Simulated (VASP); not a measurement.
# Hf2CO2 in VASP: single point with revPBE+D3(BJ)

Aim: the single point of Hf2CO2 with revPBE+D3(BJ).

Program: VASP 6.6.1. These are calculated values, not measurements. Logs are shortened: lines on timing, memory, paths and dates and some standing lists are left out, and cuts for length are marked.

### Step 1. The cell of the first run

The cell holds a sheet with vacuum, 5 atoms: a = 3.261 Å, b = 3.261 Å, c = 32.960 Å, α = 90.00°, β = 90.00°, γ = 120.00°.

### Step 2. Single point, revPBE+D3(BJ)

Contents of INCAR:

```
SYSTEM = Hf2CO2
  PREC = Accurate
  ENCUT = 520
  EDIFF = 1E-6
  ISMEAR = 0
  SIGMA = 0.03
  LREAL = .FALSE.
  LASPH = .TRUE.
  NELM = 120
  ALGO = Normal
  ISIF = 2
  LWAVE = .FALSE.
  LCHARG = .FALSE.
  LDIPOL = .TRUE.
  IDIPOL = 3
  DIPOL = 0.5 0.5 0.282
  GGA = RE
  IVDW = 12
  NBANDS = 26
  GGA_COMPAT = .FALSE.
  NELMDL = -8
```

Contents of KPOINTS:

```
Automatic mesh
0
G
  12 12 1
  0 0 0
```

Contents of POSCAR:

```
Hf2CO2
1.0
    3.2612263120      0.0000000000      0.0000000000
   -1.6306131560      2.8243048337      0.0000000000
    0.0000000000      0.0000000000     32.9599999985
O Hf C
2 2 1
Direct
    0.6666666667      0.3333333333      0.2112808624
    0.3333333333      0.6666666667      0.3524327299
    0.3333333333      0.6666666667      0.2400458243
    0.6666666667      0.3333333333      0.3236677680
    0.0000000000      0.0000000000      0.2818567961
```

Potentials or basis: VASP PAW PBE potentials, release 64 (O, Hf_pv, C).

Command:

```sh
$ cat potpaw_PBE.64/O/POTCAR potpaw_PBE.64/Hf_pv/POTCAR potpaw_PBE.64/C/POTCAR > POTCAR
$ mpirun -np 1 vasp_std > vasp.out
```

OUTCAR:

```text
SYSTEM = Hf2CO2
   PREC = Accurate
   ENCUT = 520
   EDIFF = 1E-6
   ISMEAR = 0
   LREAL = .FALSE.
   LASPH = .TRUE.
   NELM = 120
   ISIF = 2
   GGA = RE
   IVDW = 12
   NELMDL = -8
 IVDW          = 12

 ion  position               nearest neighbor table
   1  0.667  0.333  0.211-   3 2.11   3 2.11   3 2.11
   2  0.333  0.667  0.352-   4 2.11   4 2.11   4 2.11
   3  0.333  0.667  0.240-   1 2.11   1 2.11   1 2.11   5 2.33   5 2.33   5 2.33   4 3.34   4 3.34
                             4 3.34
   4  0.667  0.333  0.324-   2 2.11   2 2.11   2 2.11   5 2.33   5 2.33   5 2.33   3 3.34   3 3.34
                             3 3.34
   5  0.000  0.000  0.282-   3 2.33   3 2.33   3 2.33   4 2.33   4 2.33   4 2.33

  LATTYP: Found a hexagonal cell.
 ALAT       =     3.2612263120
 C/A-ratio  =    10.1066276441

  Lattice vectors:

 A1 = (   3.2612263120,   0.0000000000,   0.0000000000)
 A2 = (  -1.6306131560,   2.8243048337,   0.0000000000)
 A3 = (   0.0000000000,   0.0000000000,  32.9599999985)

Analysis of symmetry for initial positions (statically):
=====================================================================
 Subroutine PRICEL returns:
 Original cell was already a primitive cell.

 Routine SETGRP: Setting up the symmetry group for a
 hexagonal supercell.

 Subroutine GETGRP returns: Found 12 space group operations
 (whereof  6 operations were pure point group operations)
 out of a pool of 24 trial point group operations.

The static configuration has the point symmetry C_3v.
 The point group associated with its full space group is D_3d.

Analysis of symmetry for dynamics (positions and initial velocities):
=====================================================================
 Subroutine PRICEL returns:
 Original cell was already a primitive cell.

 Routine SETGRP: Setting up the symmetry group for a
 hexagonal supercell.

 Subroutine GETGRP returns: Found 12 space group operations
 (whereof  6 operations were pure point group operations)
 out of a pool of 24 trial point group operations.

The dynamic configuration has the point symmetry C_3v.
 The point group associated with its full space group is D_3d.

 Subroutine INISYM returns: Found 12 space group operations
 (whereof  6 operations are pure point group operations),
 and found     1 'primitive' translations

----------------------------------------------------------------------------------------

                                     Primitive cell

  volume of cell :     303.5846

  direct lattice vectors                    reciprocal lattice vectors
     3.261226312  0.000000000  0.000000000     0.306633120  0.177034715  0.000000000
    -1.630613156  2.824304834  0.000000000     0.000000000  0.354069429  0.000000000
     0.000000000  0.000000000 32.959999999     0.000000000  0.000000000  0.030339806

  length of vectors
     3.261226312  3.261226312 32.959999999     0.354069429  0.354069429  0.030339806

  position of ions in fractional coordinates (direct lattice)
     0.666666667  0.333333333  0.211280862
     0.333333333  0.666666667  0.352432730
     0.333333333  0.666666667  0.240045824
     0.666666667  0.333333333  0.323667768
     0.000000000  0.000000000  0.281856796

  ion indices of the primitive-cell ions
   primitive index   ion index
                 1           1
                 2           2
                 3           3
                 4           4
                 5           5

----------------------------------------------------------------------------------------

 KPOINTS: Automatic mesh

Automatic generation of k-mesh.
 Grid dimensions read from file:
 generate k-points for:   12   12    1

 Generating k-lattice:

  Cartesian coordinates                     Fractional coordinates (reciprocal lattice)
     0.025552760  0.014752893  0.000000000     0.083333333  0.000000000  0.000000000
     0.000000000  0.029505786  0.000000000     0.000000000  0.083333333  0.000000000
     0.000000000  0.000000000  0.030339806     0.000000000  0.000000000  1.000000000

  Length of vectors
     0.029505786  0.029505786  0.030339806

  Shift w.r.t. Gamma in fractional coordinates (k-lattice)
     0.000000000  0.000000000  0.000000000

 Subroutine IBZKPT returns following result:
 ===========================================

 Found     19 irreducible k-points:

 Following reciprocal coordinates:
            Coordinates               Weight
  0.000000  0.000000  0.000000      1.000000
  0.083333  0.000000  0.000000      6.000000
  0.166667  0.000000  0.000000      6.000000
  0.250000  0.000000  0.000000      6.000000
  0.333333  0.000000  0.000000      6.000000
  0.416667  0.000000  0.000000      6.000000
[... 11 lines left out ...]
  0.333333  0.250000  0.000000     12.000000
  0.333333  0.333333  0.000000      2.000000
   k-points           NKPTS =     19   k-points in BZ     NKDIM =     19   number of bands    NBANDS=     26
   number of dos      NEDOS =    301   number of ions     NIONS =      5
   total plane-waves  NPLWV = 144000
   dimension x,y,z NGX =    24 NGY =   24 NGZ =  250
   dimension x,y,z NGXF=    48 NGYF=   48 NGZF=  500
   ions per type =               2   2   1
   NGX,Y,Z   is equivalent  to a cutoff of  12.23, 12.23, 12.61 a.u.
   NGXF,Y,Z  is equivalent  to a cutoff of  24.47, 24.47, 25.22 a.u.
 SYSTEM =  Hf2CO2
   PREC   = accura    normal or accurate (medium, high low for compatibility)
   ISTART =      0    job   : 0-new  1-cont  2-samecut
   ICHARG =      2    charge: 1-file 2-atom 10-const
   ISPIN  =      1    spin polarized calculation?
   LNONCOLLINEAR =      F non collinear calculations
   LSORBIT =      F    spin-orbit coupling
   LASPH  =      T    aspherical Exc in radial PAW
   ENCUT  =  520.0 eV  38.22 Ry    6.18 a.u.   6.06  6.06 61.28*2*pi/ulx,y,z
   NELM   =    120;   NELMIN=  2; NELMDL= -8     # of ELM steps
   EDIFF  = 0.1E-05   stopping-criterion for ELM
   LREAL  =      F    real-space projection
   EDIFFG = 0.1E-04   stopping-criterion for IOM
   NSW    =      0    number of steps for IOM
   IBRION =     -1    ionic relax: 0-MD 1-quasi-New 2-CG
   NFREE  =      0    steps in history (QN), initial steepest desc. (CG)
   ISIF   =      2    stress and relaxation
   ISYM   =      2    0-nonsym 1-usesym 2-fastsym
   POTIM  = 0.5000    time-step for ionic-motion
   TEBEG  =    0.0;   TEEND  =   0.0 temperature during run
   PSTRESS=    0.0 pullay stress
   NELECT =      36.0000    total number of electrons
   NUPDOWN=      -1.0000    fix difference up-down
   EMIN   =  10.00;   EMAX   =-10.00  energy-range for DOS
   EFERMI =   0.00;   METHOD = LEGACY
   ISMEAR =     0;   SIGMA  =   0.03  broadening in eV -4-tet -1-fermi 0-gaus
   EFERMI_NEDOS =   21; number of points for ismear=-14 and -15
   IALGO  =     38    algorithm
   IMIX   =      4    mixing-type and parameters
     AMIX     =   0.40;   BMIX     =  1.00
     AMIX_MAG =   1.60;   BMIX_MAG =  1.00
  volume/ion in A,a.u.               =      60.72       409.74
  Fermi-wavevector in a.u.,A,eV,Ry     =   0.804296  1.519899  8.801495  0.646892
  Thomas-Fermi vector in A             =   1.912325
   LORBIT       =      0    0 simple, 1 ext, 2 COOP (PROOUT), +10 PAW based schemes
   GGA     = RE    functional components
   LHFCALC =     F    Hartree Fock is set to
   AEXX    =    0.0000 exact exchange contribution
   IVDW    =    12    specifies the selected vdW correction
   LEPSILON=     F    determine dielectric tensor
   LRPA    =     F    only Hartree local field effects (RPA)
 non-spin polarized calculation
 Gauss-broadening in eV      SIGMA  =   0.03
  energy-cutoff  :      520.00
  volume of cell :      303.58
 maximum number of plane-waves:      8280
   NGX = 13   NGY = 13   NGZ =123

 dipolmoment           0.000000      0.000000      0.000000 electrons x Angstroem

 number of electron      36.0000005 magnetization

 dipolmoment           0.000000      0.000000     -0.000000 electrons x Angstroem

 Free energy of the ion-electron system (eV)
  ---------------------------------------------------
  ext. energy  EPLUGINS =         0.00000000
  ---------------------------------------------------
  free energy    TOTEN  =       -48.96181212 eV

  energy without entropy =      -48.96181212  energy(sigma->0) =      -48.96181212

 E-fermi :  -3.1160     XC(G=0):  -2.7113

 val. band max:       -3.2425684889   @ k =   0.0000   0.0000   0.0000
 cond. band min:      -2.2315498197   @ k =   0.5000   0.0000   0.0000
 fundamental gap:      1.0110186693
 Fermi energy:        -3.1160338818

 k-point     1 :       0.0000    0.0000    0.0000
  band No.  band energies     occupation
      1     -34.0149      2.00000
      2     -33.7366      2.00000
      3     -33.5205      2.00000
      4     -33.5205      2.00000
      5     -33.4944      2.00000
      6     -33.4944      2.00000
[... 18 lines left out ...]
     25       1.1785      0.00000
     26       1.9291      0.00000

 k-point     2 :       0.0833    0.0000    0.0000
  band No.  band energies     occupation
      1     -34.0017      2.00000
      2     -33.7421      2.00000
      3     -33.5580      2.00000
      4     -33.5410      2.00000
      5     -33.5315      2.00000
      6     -33.5014      2.00000
[... 18 lines left out ...]
     25       1.2537      0.00000
     26       1.9988      0.00000

 k-point     3 :       0.1667    0.0000    0.0000
  band No.  band energies     occupation
      1     -33.9648      2.00000
      2     -33.7847      2.00000
      3     -33.6715      2.00000
      4     -33.6250      2.00000
      5     -33.5604      2.00000
      6     -33.5214      2.00000
[... 427 lines left out ...]
 k-point    18 :       0.3333    0.2500    0.0000
  band No.  band energies     occupation
      1     -34.0909      2.00000
      2     -34.0634      2.00000
      3     -33.8660      2.00000
      4     -33.7940      2.00000
      5     -33.7351      2.00000
      6     -33.6766      2.00000
[... 18 lines left out ...]
     25       3.6877      0.00000
     26       4.6166      0.00000

 k-point    19 :       0.3333    0.3333    0.0000
  band No.  band energies     occupation
      1     -34.0454      2.00000
      2     -34.0454      2.00000
      3     -33.9336      2.00000
      4     -33.8419      2.00000
      5     -33.7027      2.00000
      6     -33.7027      2.00000
[... 18 lines left out ...]
     25       4.1452      0.00000
     26       4.1452      0.00000

------------------------ aborting loop because EDIFF is reached ----------------------------------------

 vacuum level on the upper side and lower side of the slab       (xc-potential included)        -0.007        -0.007

 Edisp (eV)   -1.75556

 E8    (eV) :    -1.2643

  FORCE on cell =-STRESS in cart. coord.  units (eV):
  Direction    XX          YY          ZZ          XY          YZ          ZX
  --------------------------------------------------------------------------------------
  -------------------------------------------------------------------------------------
  Total      -0.89335    -0.89335    -0.65606     0.00000     0.00000     0.00000
  in kB      -4.71466    -4.71466    -3.46240     0.00000     0.00000     0.00000
  external pressure =       -4.30 kB  Pullay stress =        0.00 kB

 VOLUME and BASIS-vectors are now :
 -----------------------------------------------------------------------------
  energy-cutoff  :      520.00
  volume of cell :      303.58
      direct lattice vectors                 reciprocal lattice vectors
     3.261226312  0.000000000  0.000000000     0.306633120  0.177034715  0.000000000
    -1.630613156  2.824304834  0.000000000     0.000000000  0.354069429  0.000000000
     0.000000000  0.000000000 32.959999999     0.000000000  0.000000000  0.030339806

 POSITION                                       TOTAL-FORCE (eV/Angst)
 -----------------------------------------------------------------------------------
      1.63061      0.94143      6.96382         0.000000     -0.000000      0.177784
     -0.00000      1.88287     11.61618        -0.000000      0.000000     -0.177784
     -0.00000      1.88287      7.91191        -0.000000     -0.000000     -0.083551
      1.63061      0.94143     10.66809         0.000000     -0.000000      0.083551
      0.00000      0.00000      9.29000        -0.000000      0.000000     -0.000000
 -----------------------------------------------------------------------------------
    total drift:                               -0.000000     -0.000000      0.000015

  FREE ENERGIE OF THE ION-ELECTRON SYSTEM (eV)
  ---------------------------------------------------
  free  energy   TOTEN  =       -50.7173703765 eV

  energy  without entropy=      -50.7173703765  energy(sigma->0) =      -50.71737038

 vacuum level on the upper side and lower side of the slab         2.119         2.119
```

It took 4.2 min on 1 thread of Intel Xeon 8481C, shared host; peak memory 0.48 GiB.

What came out:

* Free energy: -50.7174 eV
* Largest force: 0.178 eV/Å
* Band gap on the k mesh: 1.01 eV (least direct gap 2.12 eV)
* Dispersion energy per atom: -0.351 eV

Forces on the atoms (eV/Å):
```
O    0.000  0.000  0.178
O    0.000  0.000 -0.178
Hf   0.000  0.000 -0.084
Hf   0.000  0.000  0.084
C    0.000  0.000  0.000
```

Caveat: the PAW data sets were made with another functional, which shifts forces and pressure a little; spin-orbit coupling is left out, which moves the levels of the heavy elements.
